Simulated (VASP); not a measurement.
Output of a VASP run:

### OSZICAR
```
       N       E                     dE             d eps       ncg     rms          rms(c)
DAV:   1     0.119646047476E+03    0.11965E+03   -0.88203E+03  1880   0.124E+03
DAV:   2     0.426061916747E+01   -0.11539E+03   -0.10954E+03  2107   0.288E+02
DAV:   3    -0.817276721490E+00   -0.50779E+01   -0.50540E+01  2242   0.616E+01
DAV:   4    -0.857597798918E+00   -0.40321E-01   -0.40313E-01  2117   0.572E+00
DAV:   5    -0.858184307214E+00   -0.58651E-03   -0.58651E-03  2227   0.696E-01    0.966E+00
DAV:   6    -0.434044471089E+00    0.42414E+00   -0.92247E-01  2798   0.149E+01    0.740E+00
DAV:   7    -0.429327032868E+00    0.47174E-02   -0.16679E-01  1912   0.342E+00    0.353E+00
DAV:   8    -0.427292309641E+00    0.20347E-02   -0.18998E-02  2067   0.204E+00    0.282E-01
DAV:   9    -0.426882821587E+00    0.40949E-03   -0.28381E-03  2152   0.899E-01    0.909E-02
DAV:  10    -0.426905897577E+00   -0.23076E-04   -0.24064E-04  1982   0.191E-01    0.662E-02
DAV:  11    -0.426909607398E+00   -0.37098E-05   -0.18130E-05  2152   0.358E-02    0.661E-02
DAV:  12    -0.426914396431E+00   -0.47890E-05   -0.74725E-06  1937   0.186E-02    0.328E-02
DAV:  13    -0.426921543509E+00   -0.71471E-05   -0.82929E-06  1907   0.296E-02    0.216E-02
DAV:  14    -0.426921384733E+00    0.15878E-06   -0.30019E-07  2297   0.489E-03    0.159E-02
DAV:  15    -0.426920920048E+00    0.46468E-06   -0.11901E-06  1962   0.689E-03    0.476E-03
DAV:  16    -0.426920920811E+00   -0.76216E-09   -0.50138E-08   976   0.195E-03
   1 F= -.42692092E+00 E0= -.42692092E+00  d E =0.000000E+00
```

### OUTCAR
```
------------------------ aborting loop because EDIFF is reached ----------------------------------------
  FORCE on cell =-STRESS in cart. coord.  units (eV):
  Direction    XX          YY          ZZ          XY          YZ          ZX
  --------------------------------------------------------------------------------------
  Total       -0.0037560     -0.0037560     -0.0037560     -0.0000000     -0.0000000      0.0000000
  in kB       -0.1143663     -0.1143663     -0.1143663     -0.0000000     -0.0000000      0.0000000
  external PRESSURE =      -0.1143663 kB  Pullay stress =       0.0000000 kB
  volume of cell :       52.62
      direct lattice vectors                 reciprocal lattice vectors
     0.000000000  2.974192280  2.974192280    -0.168112870  0.168112870  0.168112870
     2.974192280  0.000000000  2.974192280     0.168112870 -0.168112870  0.168112870
     2.974192280  2.974192280  0.000000000     0.168112870  0.168112870 -0.168112870
  FREE ENERGIE OF THE ION-ELECTRON SYSTEM (eV)
  ---------------------------------------------------
  free  energy   TOTEN  =        -0.4269209208 eV

  energy  without entropy=       -0.4269209208  energy(sigma->0) =       -0.42692092

 total charge

# of ion       s       p       d       tot
------------------------------------------
    1        0.675   0.387   9.398  10.460
    2        1.349   2.296   0.000   3.645
--------------------------------------------------
tot          2.024   2.683   9.398  14.105
```
(Selected blocks of OUTCAR.)

File POSCAR:
```
HgS
1
    0.0000000000     2.9741922798     2.9741922798
    2.9741922798     0.0000000000     2.9741922798
    2.9741922798     2.9741922798     0.0000000000
Hg S
1 1
Direct
  0.0000000000   0.0000000000   0.0000000000
  0.2500000000   0.2500000000   0.2500000000
```

### Question
Write an INCAR and KPOINTS that could have produced this output.

### Answer
This is not unique; one that fits is the input of the run itself, optB86b-vdW, plane waves, VASP's PBE PAW potentials (set 64).

INCAR:
```
! general
SYSTEM   = HgS
PREC     = Accurate
ENCUT    = 520
LREAL    = F
LASPH    = T

! electronic loop
EDIFF    = 1E-7
NELM     = 100
ALGO     = Normal
LMAXMIX  = 6

! smearing
ISMEAR   = -5

! functional
GGA      = MK
LUSE_VDW = T
AGGAC    = 0.0
PARAM1   = 0.1234
PARAM2   = 1.0

! ions
ISIF     = 2

! output
LWAVE    = F
LCHARG   = T
LORBIT   = 11
NEDOS    = 601
```

KPOINTS:
```
Automatic mesh
0
Gamma
12 12 12
0 0 0
```

POTCAR, in this order: Hg S (PBE.64 set). Program: vasp_std.

For a metal the tetrahedron method with Blöchl corrections gives inexact stress and forces.

The compound is HgS in the zinc blende structure, metacinnabar; cinnabar is the stable form. It was relaxed first, which changed the volume by +5 %.
